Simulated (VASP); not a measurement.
# V(100) in VASP

Wanted: what it costs to take an electron out of V(100), held as cut.

Calculated with VASP 6.6.1; LDA, spin-polarised from a ferromagnetic start; plane waves and PAW (V).

### 1. The structure

The cell holds 7 atoms: 7 V. Cell: a = 3.020 Å, b = 3.020 Å, c = 27.060 Å, α = 90.0°, β = 90.0°, γ = 90.0°. Vacuum lies along c.

Structure file:

```xyz
7
Lattice="3.0200 0.0000 0.0000 0.0000 3.0200 0.0000 0.0000 0.0000 27.0600" Properties=species:S:1:pos:R:3
V     0.0000    0.0000    9.0000
V     1.5100    1.5100   10.5100
V     0.0000    0.0000   12.0200
V     1.5100    1.5100   13.5300
V     0.0000    0.0000   15.0400
V     1.5100    1.5100   16.5500
V     0.0000    0.0000   18.0600
```

### 2. Vacuum level and density of states

A static run writes the electrostatic potential without exchange and correlation (LVHAR), which is flat in the vacuum and gives the level to count from. The dipole correction cancels the field that unlike faces would set up across the vacuum.

INCAR

```
SYSTEM = V
PREC = Normal
ENCUT = 300
EDIFF = 1E-06
NELM = 120
ISMEAR = -1
SIGMA = 0.1
LREAL = .FALSE.
ALGO = Fast
GGA = CA
NBANDS = 39
ISPIN = 2
MAGMOM = 2 2 2 2 2 2 2
LMAXMIX = 4
LORBIT = 11
LWAVE = .FALSE.
LCHARG = .TRUE.
IDIPOL = 3
LDIPOL = .TRUE.
DIPOL = 0.5 0.5 0.5
LVHAR = .TRUE.
LVACPOTAV = .TRUE.
LELF = .TRUE.
NEDOS = 1500
```

POSCAR

```
V
1.0
    3.0200000000      0.0000000000      0.0000000000
    0.0000000000      3.0200000000      0.0000000000
    0.0000000000      0.0000000000     27.0600000000
V
7
Direct
    0.0000000000      0.0000000000      0.3325942350
    0.5000000000      0.5000000000      0.3883961567
    0.0000000000      0.0000000000      0.4441980783
    0.5000000000      0.5000000000      0.5000000000
    0.0000000000      0.0000000000      0.5558019217
    0.5000000000      0.5000000000      0.6116038433
    0.0000000000      0.0000000000      0.6674057650
```

KPOINTS

```
Automatic mesh
0
Gamma
14 14 1
0 0 0
```

PAW data sets: V (LDA family, release 64).

Run with:

```console
mpirun -np 2 vasp_std
```

Log:

```text
[banner, memory and clock lines left out]
running    2 mpi-ranks, on    1 nodes
 distrk:  each k-point on    2 cores,    1 groups
 distr:  one band on    1 cores,    2 groups

 POSCAR found type information on POSCAR V
 POSCAR found :  1 types and       7 ions
 LDA part: xc-table for (Slater(with rela. corr.)+CA(PZ))
 , standard interpolation
|                                                                             |
|           W    W    AA    RRRRR   N    N  II  N    N   GGGG   !!!           |
|           W    W   A  A   R    R  NN   N  II  NN   N  G    G  !!!           |
|           W    W  A    A  R    R  N N  N  II  N N  N  G       !!!           |
|           W WW W  AAAAAA  RRRRR   N  N N  II  N  N N  G  GGG   !            |
|           WW  WW  A    A  R   R   N   NN  II  N   NN  G    G                |
|           W    W  A    A  R    R  N    N  II  N    N   GGGG   !!!           |
|                                                                             |
|     The number of bands has been changed from the values supplied in        |
|     The orbitals not found in the WAVECAR file will be initialized with     |
|     random numbers, which is usually adequate. For correlated               |
|     calculations, however, you should redo the groundstate calculation.     |
|     I found NBANDS = 39. Now, NBANDS = 40.                                  |
|                                                                             |

 POSCAR, INCAR and KPOINTS ok, starting setup
 FFT: planning ... GRIDC
 FFT: planning ... GRID_SOFT
 FFT: planning ... GRID
 WAVECAR not read
 entering main loop
       N       E                     dE             d eps       ncg     rms          rms(c)
DAV:   1     0.215002106443E+03    0.21500E+03   -0.80046E+03  5760   0.553E+02
DAV:   2    -0.525364425009E+02   -0.26754E+03   -0.23904E+03  5760   0.178E+02
DAV:   3    -0.755899614503E+02   -0.23054E+02   -0.19824E+02  7016   0.786E+01
DAV:   4    -0.773828905424E+02   -0.17929E+01   -0.17003E+01  7288   0.256E+01
DAV:   5    -0.774719106891E+02   -0.89020E-01   -0.88513E-01  8416   0.508E+00    0.336E+01
RMM:   6    -0.163454980813E+03   -0.85983E+02   -0.16144E+02  9250   0.999E+01    0.798E+01
RMM:   7    -0.623699560641E+02    0.10109E+03   -0.21062E+01  5764   0.395E+01    0.157E+01
RMM:   8    -0.711528299079E+02   -0.87829E+01   -0.16271E+01  5961   0.286E+01    0.282E+01
RMM:   9    -0.649365934068E+02    0.62162E+01   -0.58685E+00  5796   0.196E+01    0.153E+01
RMM:  10    -0.634630484463E+02    0.14735E+01   -0.18476E+00  6653   0.753E+00    0.106E+01
RMM:  11    -0.634879018851E+02   -0.24853E-01   -0.86986E-01  6207   0.610E+00    0.902E+00
RMM:  12    -0.642093119124E+02   -0.72141E+00   -0.74441E-01  6147   0.584E+00    0.102E+01
RMM:  13    -0.639030134647E+02    0.30630E+00   -0.32992E-01  6573   0.352E+00    0.522E+00
RMM:  14    -0.647075501734E+02   -0.80454E+00   -0.49242E-01  7278   0.340E+00    0.436E+00
RMM:  15    -0.648632618885E+02   -0.15571E+00   -0.89557E-02  7480   0.141E+00    0.508E+00
RMM:  16    -0.651006320373E+02   -0.23737E+00   -0.46718E-02  6544   0.142E+00    0.468E+00
RMM:  17    -0.652341159735E+02   -0.13348E+00   -0.63109E-02  7617   0.125E+00    0.260E+00
RMM:  18    -0.653517975165E+02   -0.11768E+00   -0.18568E-02  7214   0.615E-01    0.247E+00
RMM:  19    -0.654158207191E+02   -0.64023E-01   -0.11230E-02  7069   0.562E-01    0.221E+00
RMM:  20    -0.654483371636E+02   -0.32516E-01   -0.10121E-02  7710   0.332E-01    0.172E+00
RMM:  21    -0.654874242327E+02   -0.39087E-01   -0.18534E-02  8403   0.507E-01    0.754E-01
RMM:  22    -0.655040631422E+02   -0.16639E-01   -0.54117E-03  7716   0.319E-01    0.607E-01
RMM:  23    -0.655195321352E+02   -0.15469E-01   -0.14202E-02  8455   0.470E-01    0.704E-01
RMM:  24    -0.655263420222E+02   -0.68099E-02   -0.66266E-03  8113   0.336E-01    0.847E-01
RMM:  25    -0.655373716836E+02   -0.11030E-01   -0.29947E-02  9481   0.734E-01    0.116E+00
RMM:  26    -0.655528762892E+02   -0.15505E-01   -0.27749E-03  7393   0.286E-01    0.181E+00
RMM:  27    -0.655539517352E+02   -0.10754E-02   -0.28786E-02  9808   0.768E-01    0.191E+00
RMM:  28    -0.655447720394E+02    0.91797E-02   -0.99091E-04  7350   0.155E-01    0.162E+00
RMM:  29    -0.655285056683E+02    0.16266E-01   -0.71850E-03  9028   0.417E-01    0.782E-01
RMM:  30    -0.655284376369E+02    0.68031E-04   -0.23299E-03  8069   0.198E-01    0.471E-01
[...]
RMM:  36    -0.655395553395E+02   -0.25919E-03   -0.50033E-04  7924   0.945E-02    0.100E-01
RMM:  37    -0.655395906969E+02   -0.35357E-04   -0.45443E-04  7895   0.790E-02    0.727E-02
RMM:  38    -0.655395708477E+02    0.19849E-04   -0.74280E-04  8332   0.105E-01    0.277E-02
RMM:  39    -0.655396905325E+02   -0.11968E-03   -0.51694E-05  6865   0.329E-02    0.470E-02
RMM:  40    -0.655397321838E+02   -0.41651E-04   -0.10181E-04  7370   0.440E-02    0.274E-02
RMM:  41    -0.655397364626E+02   -0.42787E-05   -0.28549E-05  7134   0.159E-02    0.139E-02
RMM:  42    -0.655397402958E+02   -0.38332E-05   -0.35269E-06  5274   0.851E-03    0.964E-03
RMM:  43    -0.655397435347E+02   -0.32390E-05   -0.13054E-06  4361   0.557E-03    0.508E-03
RMM:  44    -0.655397460917E+02   -0.25570E-05   -0.10195E-06  4233   0.381E-03    0.338E-03
RMM:  45    -0.655397480232E+02   -0.19314E-05   -0.11876E-06  4361   0.395E-03    0.199E-03
RMM:  46    -0.655397500131E+02   -0.19899E-05   -0.25489E-06  5610   0.546E-03    0.101E-03
RMM:  47    -0.655397508242E+02   -0.81110E-06   -0.54070E-07  3775   0.420E-03
|                                                                             |
|           W    W    AA    RRRRR   N    N  II  N    N   GGGG   !!!           |
|           W    W   A  A   R    R  NN   N  II  NN   N  G    G  !!!           |
|           W    W  A    A  R    R  N N  N  II  N N  N  G       !!!           |
|           W WW W  AAAAAA  RRRRR   N  N N  II  N  N N  G  GGG   !            |
|           WW  WW  A    A  R   R   N   NN  II  N   NN  G    G                |
|           W    W  A    A  R    R  N    N  II  N    N   GGGG   !!!           |
|                                                                             |
|     Did not find any points to average over, which means that no vacuum     |
|     field-free region was found. Please increase the size of  your cell     |
|     in the dimension of the dipole correction to obtain accurate            |
|     workfunction values.                                                    |
|                                                                             |

   1 F= -.65539751E+02 E0= -.65343734E+02  d E =-.392033E+00  mag=     0.0002
```

The job ended after 8.2 min (2 MPI ranks of AMD EPYC 7R43, shared host; peak memory 0.37 GiB).

The logs omit lines about the potential files and the build; timing stands in the text.

OUTCAR, selected parts (step 2):

```text
ion  position               nearest neighbor table
   1  0.000  0.000  0.333-   2 2.62   2 2.62   2 2.62   2 2.62   3 3.02
   2  0.500  0.500  0.388-   3 2.62   3 2.62   3 2.62   3 2.62   1 2.62   1 2.62   1 2.62   1 2.62
                             4 3.02
   3  0.000  0.000  0.444-   2 2.62   2 2.62   2 2.62   2 2.62   4 2.62   4 2.62   4 2.62   4 2.62
                             1 3.02   5 3.02
   4  0.500  0.500  0.500-   3 2.62   5 2.62   3 2.62   5 2.62   3 2.62   5 2.62   3 2.62   5 2.62
                             2 3.02   6 3.02
   5  0.000  0.000  0.556-   6 2.62   6 2.62   6 2.62   6 2.62   4 2.62   4 2.62   4 2.62   4 2.62
                             7 3.02   3 3.02
   6  0.500  0.500  0.612-   5 2.62   5 2.62   5 2.62   5 2.62   7 2.62   7 2.62   7 2.62   7 2.62
                             4 3.02
   7  0.000  0.000  0.667-   6 2.62   6 2.62   6 2.62   6 2.62   5 3.02

  LATTYP: Found a simple tetragonal cell.
 ALAT       =     3.0200000000
 C/A-ratio  =     8.9602649007

 Subroutine GETGRP returns: Found 16 space group operations
 (whereof 16 operations were pure point group operations)

The static configuration has the point symmetry D_4h.

 Found     36 irreducible k-points:

   k-points           NKPTS =     36   k-points in BZ     NKDIM =     36   number of bands    NBANDS=     40

   dimension x,y,z NGX =    14 NGY =   14 NGZ =  120
   dimension x,y,z NGXF=    28 NGYF=   28 NGZF=  240

   ENCUT  =  300.0 eV  22.05 Ry    4.70 a.u.   4.27  4.27 38.22*2*pi/ulx,y,z

   NELECT =      35.0000    total number of electrons

 k-points in reciprocal lattice and weights: Automatic mesh
   0.00000000  0.00000000  0.00000000       0.005
   0.07142857  0.00000000  0.00000000       0.020
   0.14285714  0.00000000  0.00000000       0.020
   0.21428571  0.00000000  0.00000000       0.020
   0.28571429  0.00000000  0.00000000       0.020
   0.35714286  0.00000000  0.00000000       0.020
   0.42857143  0.00000000  0.00000000       0.020
   0.50000000  0.00000000  0.00000000       0.010
   0.07142857  0.07142857  0.00000000       0.020
[...]
0.50000000  0.42857143  0.00000000       0.020
   0.50000000  0.50000000  0.00000000       0.005

 dipolmoment           0.000000      0.000000     -0.000000 electrons x Angstroem

 average (electrostatic) potential at core
       1 -46.2575       2 -45.7703       3 -45.6805       4 -45.6648       5 -45.6805
       6 -45.7703       7 -46.2575

 E-fermi :  -0.0217

 spin component 1
 k-point     1 :       0.0000    0.0000    0.0000
  band No.  band energies     occupation
    ...
      7      -2.4971      1.00000
      8      -2.4406      1.00000
      9      -2.4219      1.00000
     10      -1.7151      1.00000
     11      -0.7785      0.99948
     12      -0.0198      0.49520
     13      -0.0013      0.44902
     14       0.1848      0.11250
     15       0.1848      0.11250
     16       0.2132      0.08709
    ...

 k-point     2 :       0.0714    0.0000    0.0000
  band No.  band energies     occupation
    ...
      9      -2.3805      1.00000
     10      -1.6945      1.00000
     11      -0.8092      0.99962
     12      -0.0764      0.63328
     13      -0.0365      0.53680
     14       0.0209      0.39510
     15       0.0736      0.27823
     16       0.1285      0.18206
     17       0.2067      0.09239
     18       0.2182      0.08325
    ...

 k-point     3 :       0.1429    0.0000    0.0000
  band No.  band energies     occupation
    ...
     12      -0.2749      0.92635
     13      -0.1666      0.80980
     14      -0.1363      0.75870
     15      -0.1322      0.75109
     16      -0.0354      0.53408
     17       0.0613      0.30368
     18       0.1416      0.16336
     19       0.1772      0.12037
     20       0.5172      0.00455
     21       0.5444      0.00347
    ...

 k-point     4 :       0.2143    0.0000    0.0000
  band No.  band energies     occupation
    ...
     14      -0.3961      0.97689
     15      -0.2404      0.89907
     16      -0.1661      0.80900
     17      -0.0615      0.59820
     18      -0.0419      0.55014
     19       0.1554      0.14534
     20       0.4151      0.01251
     21       0.4927      0.00580
     22       0.8270      0.00021
     23       0.8271      0.00021
    ...

 k-point     5 :       0.2857    0.0000    0.0000
  band No.  band energies     occupation
    ...
     13      -0.5031      0.99195
     14      -0.3918      0.97589
     15      -0.3358      0.95855
     16      -0.3135      0.94871
     17      -0.1655      0.80811
     18      -0.0038      0.45539
     19       0.1799      0.11752
     20       0.2436      0.06577
     21       0.3802      0.01765
     22       1.0739      0.00002
    ...

 k-point     6 :       0.3571    0.0000    0.0000
  band No.  band energies     occupation
    ...
     12      -0.5173      0.99300
     13      -0.4744      0.98929
     14      -0.4611      0.98779
     15      -0.4551      0.98705
     16      -0.2712      0.92374
     17       0.1085      0.21380
     18       0.1093      0.21241
     19       0.1493      0.15307
     20       0.2329      0.07270
     21       0.4115      0.01296
    ...

  Total      -15.5935501    -15.5935501    -12.5706384      0.0000000      0.0000000     -0.0000000
  in kB     -101.2310881   -101.2310881    -81.6067796      0.0000000      0.0000000     -0.0000000
  external PRESSURE =     -94.6896520 kB  Pullay stress =       0.0000000 kB

  energy-cutoff  :      300.00
  volume of cell :      246.80
      direct lattice vectors                 reciprocal lattice vectors
     3.020000000  0.000000000  0.000000000     0.331125828  0.000000000  0.000000000
     0.000000000  3.020000000  0.000000000     0.000000000  0.331125828  0.000000000
     0.000000000  0.000000000 27.060000000     0.000000000  0.000000000  0.036954915

 POSITION                                       TOTAL-FORCE (eV/Angst)
 -----------------------------------------------------------------------------------
      0.00000      0.00000      9.00000         0.000000     -0.000000      1.900471
      1.51000      1.51000     10.51000         0.000000      0.000000     -0.639117
      0.00000      0.00000     12.02000         0.000000     -0.000000     -0.286105
      1.51000      1.51000     13.53000         0.000000     -0.000000      0.000000
      0.00000      0.00000     15.04000        -0.000000     -0.000000      0.286105
      1.51000      1.51000     16.55000        -0.000000      0.000000      0.639117
      0.00000      0.00000     18.06000         0.000000     -0.000000     -1.900471
 -----------------------------------------------------------------------------------
    total drift:                                0.000000      0.000000     -0.000000

  FREE ENERGIE OF THE ION-ELECTRON SYSTEM (eV)
  ---------------------------------------------------
  free  energy   TOTEN  =       -65.5397508242 eV

  energy  without entropy=      -65.1477173686  energy(sigma->0) =      -65.34373410

 vacuum level on the upper side and lower side of the slab         4.055         4.055

 total charge
# of ion       s       p       d       tot
------------------------------------------
    1        0.509   0.370   3.357   4.236
    2        0.563   0.628   3.504   4.694
    3        0.561   0.636   3.516   4.713
    4        0.564   0.637   3.512   4.713
    5        0.561   0.636   3.516   4.713
    6        0.563   0.628   3.504   4.694
    7        0.509   0.370   3.357   4.236
--------------------------------------------------
tot          3.828   3.905  24.267  32.000

 magnetization (x)
# of ion       s       p       d       tot
------------------------------------------
    1       -0.000   0.000  -0.000  -0.000
    2        0.000   0.000   0.000   0.000
    3        0.000   0.000  -0.000  -0.000
    4       -0.000  -0.000  -0.000  -0.000
    5        0.000   0.000  -0.000  -0.000
    6        0.000   0.000   0.000   0.000
    7       -0.000   0.000  -0.000  -0.000
--------------------------------------------------
tot         -0.000   0.000  -0.000  -0.000

[... 6 further parts left out ...]
```

The moments of the start collapse, so the state is non-magnetic; other starts or orders were not tried. With spin, VASP writes an ELF for each channel. The data set V keeps the semicore shell frozen, which is cheaper and a little less accurate.

Numbers from this step:

```
electronic cycles                               : 47
electrons                                       : 35
free energy (TOTEN)                             : -65.5398 eV
energy at zero smearing                         : -65.3437 eV
Fermi energy                                    : -0.0217 eV
labelled metallic, from the levels on this mesh : yes
DOS at the Fermi level                          : 11.65 states/eV/cell
dipole moment                                   : 0, 0, 0 e·Å
vacuum levels                                   : 4.055, 4.055 eV
work functions of the upper and lower face      : 4.077, 4.077 eV
```

The spin moment in the PAW sphere vanishes on all atoms.

The density of states has structure finer than the step of the table below, so its rows give means over 0.5 eV, whole bins alone (the curve runs from -7.16 to 7.79 eV). Peaks (eV: height): total -2.21: 10.8, -0.51: 14.4, 0.24: 13.6, 2.39: 18.1; V s -2.86: 1.50; V p -2.21: 1.17, -0.46: 1.68; V d -1.01: 11.9, 0.24: 11.3, 2.39: 17.0.

Means over bins of 0.050 eV. Table of density of states by energy, zero at the Fermi level; means over each step; values in states/eV/cell:

```csv
energy (eV),total,V s,V p,V d
-6.5,0.0259,0.0218,5.1e-4,0
-6.0,0.260,0.215,0.0122,1.8e-4
-5.5,0.469,0.362,0.0407,0.00444
-5.0,0.713,0.514,0.0860,0.0166
-4.5,0.887,0.584,0.141,0.0436
-4.0,1.38,0.801,0.255,0.132
-3.5,1.92,0.910,0.357,0.423
-3.0,4.58,1.35,0.587,2.17
-2.5,8.20,1.34,0.869,5.15
-2.0,8.97,0.915,0.974,6.18
-1.5,9.30,0.266,0.910,7.39
-1.0,13.7,0.123,1.33,11.4
-0.5,13.9,0.173,1.59,11.1
0.0,12.2,0.154,1.26,9.78
0.5,10.4,0.113,0.828,8.43
1.0,8.02,0.0929,0.666,6.40
1.5,12.8,0.129,0.680,11.0
2.0,16.1,0.110,0.462,14.9
2.5,16.3,0.131,0.385,15.2
3.0,9.58,0.170,0.500,8.36
3.5,4.57,0.129,0.358,3.70
4.0,2.30,0.122,0.357,1.50
4.5,1.36,0.0726,0.252,0.806
5.0,1.07,0.0565,0.258,0.581
5.5,0.835,0.0520,0.255,0.401
6.0,0.151,0.0129,0.0323,0.0716
6.5,0.0777,0.00586,0.0185,0.0350
7.0,0.0170,2.9e-4,0.00504,0.00812
7.5,3.6e-4,0,0,0
```

The planar average of the electrostatic potential oscillates, so the rows of the table below give means over windows of 1.47 Å about each position, cut where the curve ends. Its maxima inside the range that stand out by 2 % of the span (Å: eV): 9.8: -4.82, 11.3: -4.84, 12.7: -4.82, 14.3: -4.82, 15.8: -4.84, 17.3: -4.82. Its minima: 9.0: -7.14, 10.5: -6.92, 12.1: -6.90, 13.5: -6.88, 15.0: -6.90, 16.6: -6.92, 18.0: -7.14.

Zero at the Fermi level. Planar average of the electrostatic potential against height; means over each step:

height (Å), planar average of the electrostatic potential (eV) and a bar from the least value:
```
     0.73       4.08 ##############################
     2.21       4.08 ##############################
     3.68       4.08 ##############################
     5.15       4.07 ##############################
     6.62       3.78 #############################
     8.09      -0.89 ###############
     9.55      -5.94 
    11.03      -5.86 
    12.50      -5.84 
    13.97      -5.83 
    15.44      -5.87 
    16.91      -5.88 
    18.38      -4.55 ####
    19.85       3.05 ###########################
    21.32       4.03 ##############################
    22.79       4.08 ##############################
    24.26       4.08 ##############################
    25.73       4.08 ##############################
```

Density of states in the PAW spheres, an atom over height of the layer and energy from the Fermi level.

Ten even steps from '0' (0.00 states/eV) to '9' (3.00 states/eV), each cell a mean:
```
9323239
7445447
6466646
5566655
5655565
4433344
3433343
3443443
1233321
0111110
0000000
0000000
0000000
0000000
0000000
0000000
0000000
0000000
0000000
0000000
0000000
0000000
```
Columns: height of the layer (Å) from 9 to 18.1; rows upwards: energy from the Fermi level (eV) from -7.9 to 0.5.

Force by atom:

```csv
atom,x (eV/Å),y (eV/Å),z (eV/Å),size
V1,0.00,0.00,1.90,1.90
V2,0.00,0.00,-0.64,0.64
V3,0.00,0.00,-0.29,0.29
V4,0.00,0.00,0.00,0.00
V5,0.00,0.00,0.29,0.29
V6,0.00,0.00,0.64,0.64
V7,0.00,0.00,-1.90,1.90
```

(Continued in part 2 of 2.)

[Lines on the potential files, build, host, timing and source positions are cut from VASP's logs without a mark.]

[Logs are printed without paths, hosts, clocks, repeated set-up lines and the standing remarks that a program may print on its own settings, such as how far it seeks lower states.]

[Hosts, paths, dates, database ids (printed as entryN), source tags and the programs' standing remarks are cut or masked in the printed files.]

[In band tables of VASP the shares of atoms and orbitals are scaled to a sum of 1 inside the atoms' spheres.]

[Runs that stopped without an error message from VASP are left out.]
